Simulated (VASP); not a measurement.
Level of theory: PBEsol GGA, VASP's PBE PAW potentials (set 64) (plane waves; VASP).

Input for VASP

### KPOINTS
```
Regular mesh
0
Gamma
 5 5 2
```

### INCAR
```
SYSTEM = HgI2
PREC = Accurate
ENCUT = 400
EDIFF = 1E-6
NELM = 100
ALGO = Normal
LREAL = .FALSE.
LASPH = .TRUE.
ISMEAR = 0
SIGMA = 0.05
GGA = PS
LMAXMIX = 6
LWAVE = .FALSE.
LCHARG = .FALSE.
IBRION = 2
ISIF = 3
NSW = 60
EDIFFG = -0.02
```

File POSCAR:
```
HgI2
1
    2.3330424972    -3.7071097965     0.0000000000
    2.3330424972     3.7071097965     0.0000000000
    0.0000000000     0.0000000000    13.5872634174
Hg I
2 4
Direct
  0.6558454776   0.3441545224   0.0012631825
  0.3441545224   0.6558454776   0.5012631825
  0.6099479606   0.3900520394   0.6331383123
  0.3900520394   0.6099479606   0.1331383123
  0.0791850463   0.9208149537   0.3688885052
  0.9208149537   0.0791850463   0.8688885052
```

POTCAR, in this order: Hg I (PBE.64 set). Program: vasp_std.

The run wrote:

**OUTCAR**
```
 ion  position               nearest neighbor table
   1  0.656  0.344  0.001-   4 2.66   6 2.66   4 3.42   4 3.42   6 3.42   6 3.42
   2  0.344  0.656  0.501-   3 2.66   5 2.66   3 3.42   3 3.42   5 3.42   5 3.42
   3  0.610  0.390  0.633-   2 2.66   2 3.42   2 3.42
   4  0.390  0.610  0.133-   1 2.66   1 3.42   1 3.42
   5  0.079  0.921  0.369-   2 2.66   2 3.42   2 3.42
   6  0.921  0.079  0.869-   1 2.66   1 3.42   1 3.42
  LATTYP: Found a base centered orthorhombic cell.
 ALAT       =     4.6660849944
 B/A-ratio  =     1.5889593957
 C/A-ratio  =     2.9119194000
 Subroutine PRICEL returns:
 Original cell was already a primitive cell.
 Subroutine GETGRP returns: Found  4 space group operations
The static configuration has the point symmetry C_1h.
 The point group associated with its full space group is C_2v.
The dynamic configuration has the point symmetry C_1h.
 Subroutine INISYM returns: Found  4 space group operations
 Subroutine IBZKPT returns following result:
 Found     18 irreducible k-points:

 Following reciprocal coordinates:
            Coordinates               Weight
  0.000000  0.000000  0.000000      1.000000
  0.200000 -0.000000  0.000000      4.000000
  0.400000 -0.000000  0.000000      4.000000
  0.200000  0.200000  0.000000      2.000000
  0.400000  0.200000  0.000000      4.000000
 -0.400000  0.200000  0.000000      4.000000
 -0.200000  0.200000  0.000000      2.000000
  0.400000  0.400000  0.000000      2.000000
 -0.400000  0.400000  0.000000      2.000000
  0.000000  0.000000  0.500000      1.000000
  0.200000 -0.000000  0.500000      4.000000
  0.400000 -0.000000  0.500000      4.000000
  0.200000  0.200000  0.500000      2.000000
  0.400000  0.200000  0.500000      4.000000
 -0.400000  0.200000  0.500000      4.000000
 -0.200000  0.200000  0.500000      2.000000
  0.400000  0.400000  0.500000      2.000000
...
```

### OSZICAR
```
...
DAV:   6    -0.966316257803E+01   -0.27984E-06   -0.22495E-06  1111   0.942E-03
   3 F= -.96631626E+01 E0= -.96631626E+01  d E =-.467814E-03
       N       E                     dE             d eps       ncg     rms          rms(c)
DAV:   1    -0.966347831051E+01   -0.31601E-03   -0.73689E-03  1116   0.606E-01    0.136E-01
DAV:   2    -0.966325222435E+01    0.22609E-03   -0.59642E-04  1116   0.214E-01    0.419E-02
DAV:   3    -0.966321927537E+01    0.32949E-04   -0.80878E-05  1249   0.534E-02    0.360E-02
DAV:   4    -0.966321072913E+01    0.85462E-05   -0.14123E-05  1144   0.174E-02    0.521E-03
DAV:   5    -0.966320990918E+01    0.81995E-06   -0.29631E-06   986   0.154E-02
   4 F= -.96632099E+01 E0= -.96632099E+01  d E =-.515145E-03
       N       E                     dE             d eps       ncg     rms          rms(c)
DAV:   1    -0.966346353552E+01   -0.25281E-03   -0.60973E-03  1116   0.552E-01    0.112E-01
DAV:   2    -0.966326106174E+01    0.20247E-03   -0.52417E-04  1116   0.204E-01    0.390E-02
DAV:   3    -0.966323257083E+01    0.28491E-04   -0.65353E-05  1249   0.479E-02    0.373E-02
DAV:   4    -0.966322329625E+01    0.92746E-05   -0.14010E-05  1137   0.179E-02    0.783E-03
DAV:   5    -0.966322209786E+01    0.11984E-05   -0.35279E-06   972   0.161E-02    0.858E-03
DAV:   6    -0.966322210814E+01   -0.10281E-07   -0.24131E-07   558   0.330E-03
   5 F= -.96632221E+01 E0= -.96632221E+01  d E =-.527344E-03
       N       E                     dE             d eps       ncg     rms          rms(c)
DAV:   1    -0.966420996466E+01   -0.98787E-03   -0.40558E-02  1116   0.115E+00    0.189E-01
DAV:   2    -0.966377638702E+01    0.43358E-03   -0.21131E-03  1172   0.349E-01    0.508E-02
DAV:   3    -0.966370098618E+01    0.75401E-04   -0.18608E-04  1263   0.820E-02    0.443E-02
DAV:   4    -0.966368572957E+01    0.15257E-04   -0.31707E-05  1200   0.258E-02    0.139E-02
DAV:   5    -0.966368463757E+01    0.10920E-05   -0.51214E-06  1070   0.176E-02    0.126E-02
DAV:   6    -0.966368488622E+01   -0.24865E-06   -0.67792E-07   614   0.508E-03
   6 F= -.96636849E+01 E0= -.96636849E+01  d E =-.462778E-03
       N       E                     dE             d eps       ncg     rms          rms(c)
DAV:   1    -0.966950034800E+01   -0.58157E-02   -0.36500E-01  1116   0.345E+00    0.553E-01
DAV:   2    -0.966555931373E+01    0.39410E-02   -0.19115E-02  1172   0.105E+00    0.156E-01
DAV:   3    -0.966487408496E+01    0.68523E-03   -0.16764E-03  1270   0.246E-01    0.138E-01
DAV:   4    -0.966471969028E+01    0.15439E-03   -0.30103E-04  1207   0.794E-02    0.425E-02
DAV:   5    -0.966470694709E+01    0.12743E-04   -0.49093E-05  1266   0.542E-02    0.402E-02
DAV:   6    -0.966470783612E+01   -0.88903E-06   -0.55497E-06  1213   0.135E-02
   7 F= -.96647078E+01 E0= -.96647078E+01  d E =-.148573E-02
       N       E                     dE             d eps       ncg     rms          rms(c)
DAV:   1    -0.968438322694E+01   -0.19676E-01   -0.14642E+00  1116   0.691E+00    0.110E+00
DAV:   2    -0.966848911892E+01    0.15894E-01   -0.77154E-02  1179   0.211E+00    0.310E-01
DAV:   3    -0.966574032718E+01    0.27488E-02   -0.68254E-03  1270   0.496E-01    0.275E-01
DAV:   4    -0.966512452836E+01    0.61580E-03   -0.12036E-03  1207   0.161E-01    0.840E-02
DAV:   5    -0.966507090713E+01    0.53621E-04   -0.19979E-04  1250   0.110E-01    0.800E-02
DAV:   6    -0.966507310736E+01   -0.22002E-05   -0.23091E-05  1263   0.275E-02    0.422E-02
DAV:   7    -0.966507276767E+01    0.33970E-06   -0.75013E-06  1249   0.167E-02
   8 F= -.96650728E+01 E0= -.96650728E+01  d E =-.185066E-02
       N       E                     dE             d eps       ncg     rms          rms(c)
DAV:   1    -0.966675901863E+01   -0.16859E-02   -0.11892E-01  1116   0.198E+00    0.319E-01
DAV:   2    -0.966548745152E+01    0.12716E-02   -0.62315E-03  1165   0.601E-01    0.915E-02
DAV:   3    -0.966526202087E+01    0.22543E-03   -0.53598E-04  1270   0.139E-01    0.807E-02
DAV:   4    -0.966520322914E+01    0.58792E-04   -0.99915E-05  1193   0.451E-02    0.249E-02
DAV:   5    -0.966519747788E+01    0.57513E-05   -0.16239E-05  1266   0.309E-02    0.234E-02
DAV:   6    -0.966519736751E+01    0.11038E-06   -0.15770E-06   635   0.770E-03
   9 F= -.96651974E+01 E0= -.96651974E+01  d E =-.197526E-02
       N       E                     dE             d eps       ncg     rms          rms(c)
DAV:   1    -0.966637134428E+01   -0.11739E-02   -0.10491E-01  1116   0.164E+00    0.196E-01
DAV:   2    -0.966592176815E+01    0.44958E-03   -0.28232E-03  1179   0.301E-01    0.947E-02
DAV:   3    -0.966570307828E+01    0.21869E-03   -0.24531E-04  1263   0.923E-02    0.549E-02
DAV:   4    -0.966563410829E+01    0.68970E-04   -0.10828E-04  1193   0.629E-02    0.158E-02
DAV:   5    -0.966563389562E+01    0.21266E-06   -0.13770E-05  1277   0.225E-02    0.102E-02
DAV:   6    -0.966563404748E+01   -0.15186E-06   -0.29552E-07   621   0.297E-03
  10 F= -.96656340E+01 E0= -.96656340E+01  d E =-.436680E-03
       N       E                     dE             d eps       ncg     rms          rms(c)
DAV:   1    -0.966714221879E+01   -0.15083E-02   -0.18405E-01  1116   0.217E+00    0.259E-01
DAV:   2    -0.966635530230E+01    0.78692E-03   -0.49594E-03  1186   0.399E-01    0.126E-01
DAV:   3    -0.966597336286E+01    0.38194E-03   -0.42718E-04  1263   0.122E-01    0.737E-02
DAV:   4    -0.966585153197E+01    0.12183E-03   -0.19132E-04  1200   0.838E-02    0.210E-02
DAV:   5    -0.966585139428E+01    0.13769E-06   -0.24538E-05  1284   0.301E-02    0.135E-02
DAV:   6    -0.966585169215E+01   -0.29787E-06   -0.51894E-07   698   0.393E-03
  11 F= -.96658517E+01 E0= -.96658517E+01  d E =-.654325E-03
       N       E                     dE             d eps       ncg     rms          rms(c)
DAV:   1    -0.966665574744E+01   -0.80435E-03   -0.40714E-02  1116   0.113E+00    0.157E-01
DAV:   2    -0.966621800664E+01    0.43774E-03   -0.12456E-03  1172   0.296E-01    0.668E-02
DAV:   3    -0.966611882015E+01    0.99186E-04   -0.16849E-04  1277   0.775E-02    0.510E-02
DAV:   4    -0.966608758195E+01    0.31238E-04   -0.44344E-05  1193   0.408E-02    0.113E-02
DAV:   5    -0.966608477905E+01    0.28029E-05   -0.12501E-05  1277   0.267E-02    0.111E-02
DAV:   6    -0.966608494715E+01   -0.16810E-06   -0.96403E-07   621   0.690E-03
  12 F= -.96660849E+01 E0= -.96660849E+01  d E =-.233255E-03
       N       E                     dE             d eps       ncg     rms          rms(c)
DAV:   1    -0.967154515351E+01   -0.54604E-02   -0.36688E-01  1116   0.338E+00    0.469E-01
DAV:   2    -0.966761018175E+01    0.39350E-02   -0.11216E-02  1172   0.886E-01    0.201E-01
DAV:   3    -0.966671232229E+01    0.89786E-03   -0.15280E-03  1277   0.233E-01    0.153E-01
DAV:   4    -0.966642335798E+01    0.28896E-03   -0.39980E-04  1179   0.123E-01    0.339E-02
DAV:   5    -0.966639602030E+01    0.27338E-04   -0.11219E-04  1285   0.805E-02    0.334E-02
DAV:   6    -0.966639729177E+01   -0.12715E-05   -0.93540E-06  1249   0.205E-02    0.258E-02
DAV:   7    -0.966639789853E+01   -0.60675E-06   -0.38818E-06  1084   0.162E-02
  13 F= -.96663979E+01 E0= -.96663979E+01  d E =-.546206E-03
       N       E                     dE             d eps       ncg     rms          rms(c)
DAV:   1    -0.966661749158E+01   -0.22020E-03   -0.32331E-02  1116   0.881E-01    0.814E-02
DAV:   2    -0.966651391989E+01    0.10357E-03   -0.39183E-04  1214   0.137E-01    0.353E-02
DAV:   3    -0.966648222846E+01    0.31691E-04   -0.43933E-05  1242   0.378E-02    0.230E-02
DAV:   4    -0.966647265642E+01    0.95720E-05   -0.12128E-05  1207   0.197E-02    0.720E-03
DAV:   5    -0.966647189268E+01    0.76374E-06   -0.15874E-06   656   0.865E-03
  14 F= -.96664719E+01 E0= -.96664719E+01  d E =-.739942E-04
```

File OUTCAR:
```
------------------------ aborting loop because EDIFF is reached ----------------------------------------
  FORCE on cell =-STRESS in cart. coord.  units (eV):
  Direction    XX          YY          ZZ          XY          YZ          ZX
  --------------------------------------------------------------------------------------
  Total        0.0405142     -0.0149992      0.0398491      0.0000000      0.0000000      0.0000000
  in kB        0.2813648     -0.1041671      0.2767454      0.0000000      0.0000000      0.0000000
  external PRESSURE =       0.1513144 kB  Pullay stress =       0.0000000 kB
  volume of cell :      230.70
      direct lattice vectors                 reciprocal lattice vectors
     2.336087765 -3.683783740  0.000000000     0.214033055 -0.135730009  0.000000000
     2.336087765  3.683783740  0.000000000     0.214033055  0.135730009  0.000000000
     0.000000000  0.000000000 13.404015821     0.000000000  0.000000000  0.074604508
 POSITION                                       TOTAL-FORCE (eV/Angst)
 -----------------------------------------------------------------------------------
      2.33609     -1.13843      0.02065         0.000000      0.015423      0.002972
      2.33609      1.13843      6.72266         0.000000     -0.015423      0.002972
      2.33609     -0.84977      8.50336         0.000000     -0.007010     -0.003451
      2.33609      0.84977      1.80135         0.000000      0.007010     -0.003451
      2.33609      3.10966      4.92411         0.000000      0.003424      0.000479
      2.33609     -3.10966     11.62612         0.000000     -0.003424      0.000479
 -----------------------------------------------------------------------------------
    total drift:                               -0.000000     -0.000000     -0.001753
  FREE ENERGIE OF THE ION-ELECTRON SYSTEM (eV)
  ---------------------------------------------------
  free  energy   TOTEN  =        -9.6664718927 eV

  energy  without entropy=       -9.6664718927  energy(sigma->0) =       -9.66647189

 reached required accuracy - stopping structural energy minimisation
```
(Selected blocks of OUTCAR.)

CONTCAR:
```
HgI2
   1.00000000000000
     2.3360877646215004   -3.6837837402420965    0.0000000000000000
     2.3360877646215004    3.6837837402420965    0.0000000000000000
     0.0000000000000000    0.0000000000000000   13.4040158209748199
  Hg              I
     2     4
Direct
     0.6545186224108743    0.3454813775891257    0.0015404114478104
     0.3454813775891257    0.6545186224108743    0.5015404114478104
     0.6153398111212773    0.3846601888787225    0.6343888695110956
     0.3846601888787225    0.6153398111212773    0.1343888695110955
     0.0779254038006430    0.9220745961993571    0.3673607190410867
     0.9220745961993571    0.0779254038006430    0.8673607190410866
```

Without a dispersion term in the relaxation, distances and binding between the weakly bound layers, chains or molecules are unreliable, and so is what depends on them.

The structure comes from a computed database's HgI2 entry (Cmc2_1); how it stands against other phases isn't given here. This run relaxes it. Symmetry was kept, so distortions that lower it aren't found. The start is the result of an earlier pass.
